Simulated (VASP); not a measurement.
Consider the following.

```yaml
crystal:
  lattice:
    - [2.74613, 0.00000, 0.00000]
    - [-1.37306, 2.37822, 0.00000]
    - [0.00000, 0.00000, 4.32631]
  atoms:
    - { symbol: Os, position: [0.33950, 0.65208, 0.24444] }
    - { symbol: Os, position: [0.66050, 0.34792, 0.75555] }
```

Computed with PBE GGA, VASP's PBE PAW potentials (set 64) (plane waves; VASP). Run with 300 eV cut-off, 9×9×5 Γ-centred mesh, Fermi-Dirac smearing of 0.10 eV, potentials Os.

At this cut-off the stress carries a Pulay error, which pulls relaxed volumes low.

**Question.** Which forces act on the atoms, in eV/Å?

**Answer.** 
| atom | Fx | Fy | Fz |
|---|---|---|---|
| Os1 | -0.682 | 0.686 | 0.840 |
| Os2 | 0.682 | -0.686 | -0.840 |

**Question.** Give the stress tensor in GPa (positive for a compressed cell).

**Answer.** 
```
 3.54  -1.36  -0.77
-1.36   0.91   0.64
-0.77   0.64   6.50
```
The pressure is its mean diagonal, 3.65 GPa.

The structure comes from a computed database's Os entry; how it stands against other phases isn't given here. The cell was not relaxed at this level, atoms are displaced from their ideal sites.
